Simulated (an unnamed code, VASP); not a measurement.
# PtSe2 in two plane-wave programs, part 2 of 2

One calculation is typed for both programs; each brings its own data sets. How far apart do they land? The cell is generated by rule, not measured, and may not be a known phase. The cell is taken from a series of runs on this material, whose earlier steps may have relaxed, scaled, displaced or heated it; both programs get it as it stands.

VASP 6.6.1 and the unnamed code.

So far. Step 2 (VASP: single point, LDA, pair 1): The run ends at a pressure of -0.18 GPa, with forces up to 0.43 eV/Å. Step 3 (unnamed code: single point, LDA, pair 1): The run ends at a pressure of -0.44 GPa, with forces up to 0.43 eV/Å.

The structure was built from a prototype and need not be the compound's stable phase.

**5. The unnamed code: single point, LDA, pair 2**

Level of this step: the unnamed code beside VASP: Kohn-Sham DFT, plane waves, LDA (unnamed code).

A single point takes one fixed geometry, so differences don't come from the geometry; what else differs is listed under the comparison.

The cell is taken from a series of runs on this material, whose earlier steps may have relaxed, scaled, displaced or heated it; both programs get it as it stands.

input.yaml reads:

```yaml
crystal:
  lattice:
    - [0.0, 0.0, -3.963005764]
    - [-5.6340289577, -5.6340289577, 0.0]
    - [-5.6340289577, 5.6340289577, 0.0]
  atoms:
    - { symbol: Pt, position: [0.0, 0.4821447237, 0.5] }
    - { symbol: Pt, position: [0.0, 1.0178552763, 1.0] }
    - { symbol: Pt, position: [0.5, 0.008494001, 0.5] }
    - { symbol: Pt, position: [0.5, 0.491505999, 0.0] }
    - { symbol: Se, position: [0.0, 0.19017813, 0.5] }
    - { symbol: Se, position: [0.0, 0.6900790221, 0.0] }
    - { symbol: Se, position: [0.0, 0.8099209779, 0.5] }
    - { symbol: Se, position: [0.0, 0.30982187, 0.0] }
    - { symbol: Se, position: [0.5, -0.0401620531, 0.190128576] }
    - { symbol: Se, position: [0.5, 0.5401620531, 0.690128576] }
    - { symbol: Se, position: [0.5, -0.0401620531, 0.809871424] }
    - { symbol: Se, position: [0.5, 0.5401620531, 0.309871424] }
kpoints:
  mp_grid: { grid: [10, 6, 6] }
hamiltonian:
  xc: lda
scf:
  occupations: { method: methfessel_paxton, width: 0.2 }
output:
  forces: true
  stress: true
  eigenvalues: true
```

Started as:

```console
> dft run input.yaml --threads 8 --pin off --max-ram 14336MiB --backend cpu --events-out ev --progress --plain --runs-dir out
```

Numbers of over 12 decimals in the logs are rounded to 6 here.

Output:

```text
[...]
Crystal: 12 atoms, lattice volume = 251.590 Å³
Basis set: ecut = 420 eV, 4917 PW (Γ)
Bands: 120, of which v1, the nominal top of the filled ones, is band 100 counted from 1 (99 counted from 0)
Symmetry: 8 space group operations
[...]
k-points: 96 of 360
[...]
k-point 0: bands = [... 96 lower, 11.2404, 11.3577, 11.8797, 12.1520, 12.1650, 12.4400, 12.8717, 13.5213, ... 16 higher]
  k-point 1: bands = [... 96 lower, 11.2748, 11.8177, 11.9770, 12.0958, 12.1240, 12.2218, 13.1041, 13.5065, ... 16 higher]
  k-point 2: bands = [... 96 lower, 11.3742, 11.7940, 12.0532, 12.0684, 12.1236, 12.1444, 13.4821, 13.6295, ... 16 higher]
  k-point 95: bands = [... 96 lower, 11.0042, 11.0042, 11.2507, 11.2507, 11.8182, 11.8182, 11.8240, 11.8240, ... 16 higher]
[key lines of the parts left out:]
SCF converged after 9 iterations
Free energy (F): -92047.352532 eV
Fermi energy:    11.873057 eV
P = ⅓ Tr σ = -0.8204 GPa (-8.204 kbar)
```

Elapsed: 38 s, on 8 threads of Arm Neoverse N1, shared host; peak memory 2.6 GiB.

The run ends at a pressure of -0.82 GPa, with forces up to 0.80 eV/Å.

**6. VASP: single point, LDA, pair 2**

The same cell, functional (in two slightly different forms), mesh and smearing now go to VASP, with its own data sets.

INCAR reads:

```
SYSTEM = PtSe2
PREC = Accurate
ENCUT = 500
EDIFF = 1E-06
NELM = 120
ISMEAR = 1
SIGMA = 0.2
LREAL = .FALSE.
ALGO = Normal
GGA = PW92
NBANDS = 56
LASPH = .TRUE.
LORBIT = 11
LWAVE = .FALSE.
LCHARG = .FALSE.
ISIF = 2
GGA_COMPAT = .FALSE.
KPAR = 2
```

POSCAR reads:

```
PtSe2
1.0
    0.0000000000      0.0000000000     -3.9630057640
   -5.6340289577     -5.6340289577      0.0000000000
   -5.6340289577      5.6340289577      0.0000000000
Pt Se
4 8
Direct
    0.0000000000      0.4821447237      0.5000000000
    0.0000000000      0.0178552763      0.0000000000
    0.5000000000      0.0084940010      0.5000000000
    0.5000000000      0.4915059990      0.0000000000
    0.0000000000      0.1901781300      0.5000000000
    0.0000000000      0.6900790221      0.0000000000
    0.0000000000      0.8099209779      0.5000000000
    0.0000000000      0.3098218700      0.0000000000
    0.5000000000      0.9598379469      0.1901285760
    0.5000000000      0.5401620531      0.6901285760
    0.5000000000      0.9598379469      0.8098714240
    0.5000000000      0.5401620531      0.3098714240
```

KPOINTS reads:

```
Automatic mesh
0
Gamma
10 6 6
0 0 0
```

The projector-augmented-wave data sets are Pt and Se (LDA family, release 64).

Started as:

```console
> mpirun -np 2 vasp_std
```

Output:

```text
[banner, memory and clock lines left out]
running    2 mpi-ranks, on    1 nodes
[...]
[... a notice as in an earlier step ...]

 LDA part: xc-table for (Slater(with rela. corr.)+PW92), standard interpolation
 POSCAR, INCAR and KPOINTS ok, starting setup
[...]
entering main loop
       N       E                     dE             d eps       ncg     rms          rms(c)
DAV:   1     0.504400190752E+03    0.50440E+03   -0.38985E+04 10752   0.136E+03
DAV:   2    -0.298813627671E+02   -0.53428E+03   -0.51479E+03 12616   0.261E+02
DAV:   3    -0.675653476242E+02   -0.37684E+02   -0.36434E+02 12768   0.661E+01
DAV:   4    -0.683642121201E+02   -0.79886E+00   -0.79489E+00 12456   0.103E+01
[...]
DAV:  14    -0.646069715789E+02    0.28410E-05   -0.15265E-05 12128   0.265E-02    0.133E-02
DAV:  15    -0.646069703948E+02    0.11842E-05   -0.59156E-06 11664   0.885E-03    0.564E-03
DAV:  16    -0.646069702117E+02    0.18311E-06   -0.11089E-06  6320   0.488E-03
   1 F= -.64606970E+02 E0= -.64601614E+02  d E =-.160690E-01
```

From OUTCAR (step 6):

```text
  Total        0.6171967      0.6171967     -3.8647531      4.3136762      0.0000000      0.0000000
  in kB        3.9304413      3.9304413    -24.6115794     27.4704187      0.0000000      0.0000000
  external PRESSURE =      -5.5835656 kB  Pullay stress =       0.0000000 kB

 POSITION                                       TOTAL-FORCE (eV/Angst)
 -----------------------------------------------------------------------------------
     -5.53343      0.10060      0.00000        -0.575696     -0.575696      0.000000
     -0.10060     -0.10060      0.00000         0.575696      0.575696      0.000000
     -2.86487      2.76916     -1.98150         0.013275      0.013275      0.000000
     -2.76916     -2.76916     -1.98150        -0.013275     -0.013275      0.000000
     -3.88848      1.74555      0.00000         0.216080      0.216080      0.000000
     -3.88793     -3.88793      0.00000         0.020446      0.020446      0.000000
     -7.38013     -1.74610      0.00000        -0.020446     -0.020446      0.000000
     -1.74555     -1.74555      0.00000        -0.216080     -0.216080      0.000000
     -6.47894     -4.33656     -1.98150         0.212554     -0.097117      0.000000
     -6.93149      0.84492     -1.98150         0.097117     -0.212554      0.000000
     -9.97059     -0.84492     -1.98150        -0.097117      0.212554      0.000000
     -4.78911     -1.29746     -1.98150        -0.212554      0.097117      0.000000
 -----------------------------------------------------------------------------------
    total drift:                               -0.000000     -0.000000     -0.000000

  FREE ENERGIE OF THE ION-ELECTRON SYSTEM (eV)
  ---------------------------------------------------
  free  energy   TOTEN  =       -64.6069702117 eV

  energy  without entropy=      -64.5909012207  energy(sigma->0) =      -64.60161388

[... 2 parts as in an earlier step ...]

[... 1 further part left out ...]
[key lines of the parts left out:]
E-fermi :   5.6142
```

The run ends at a pressure of -0.56 GPa, with forces up to 0.81 eV/Å.

**7. Differences**

What differs besides the data sets and the points named for the pairs above, as far as they apply: the data sets hold 200 valence electrons in the unnamed code (on its default PAW (the set named soft_2) files) and 88 in VASP. Total energies have different zeros and are not compared.

Both answers:

| quantity | unnamed code | VASP | difference |
| --- | --- | --- | --- |
| pressure (GPa) | -0.82 | -0.56 | -0.26 |

Forces on 8 of the 12 atoms, those with the largest forces and the largest differences (eV/Å; atoms numbered as in POSCAR):

```csv
atom,"unnamed code x, y, z","VASP x, y, z"
Pt1,"-0.565, -0.565, 0.000","-0.576, -0.576, 0.000"
Pt2,"0.565, 0.565, 0.000","0.576, 0.576, 0.000"
Se5,"0.211, 0.211, 0.000","0.216, 0.216, 0.000"
Se7,"-0.030, -0.030, 0.000","-0.020, -0.020, 0.000"
Se8,"-0.211, -0.211, 0.000","-0.216, -0.216, 0.000"
Se9,"0.211, -0.102, 0.000","0.213, -0.097, 0.000"
Se11,"-0.102, 0.211, 0.000","-0.097, 0.213, 0.000"
Se12,"-0.211, 0.102, 0.000","-0.213, 0.097, 0.000"
```

The forces differ by 5.5 meV/Å r.m.s., which is 2.5 % of the r.m.s. force of 0.219 eV/Å (both taken over all components).

**8. Results**

```json
{
  "r.m.s. force difference (single point, LDA, pair 1)": "5.3 meV/Å",
  "r.m.s. force difference (single point, LDA, pair 2)": "2.5 % of the r.m.s. force"
}
```

In words: The r.m.s. force difference is 2.5 % of the r.m.s. force (single point, LDA, pair 2), within the 3 % picked in this series as the mark of a large difference. The data sets hold unlike numbers of valence electrons (200 in the unnamed code and 88 in VASP), so part of the differences may come from the potentials. How closely two codes agree says nothing of how well the functional describes the real material.

[Lines on the potential files, build, host, timing and source positions are cut from VASP's logs without a mark.]

[Logs are printed without paths, hosts, clocks, repeated set-up lines and the standing remarks that a program may print on its own settings, such as how far it seeks lower states.]

[Hosts, paths, dates, database ids (printed as entryN), source tags and the programs' standing remarks are cut or masked in the printed files.]

[VASP runs that did not converge can be left out without a line of their own.]
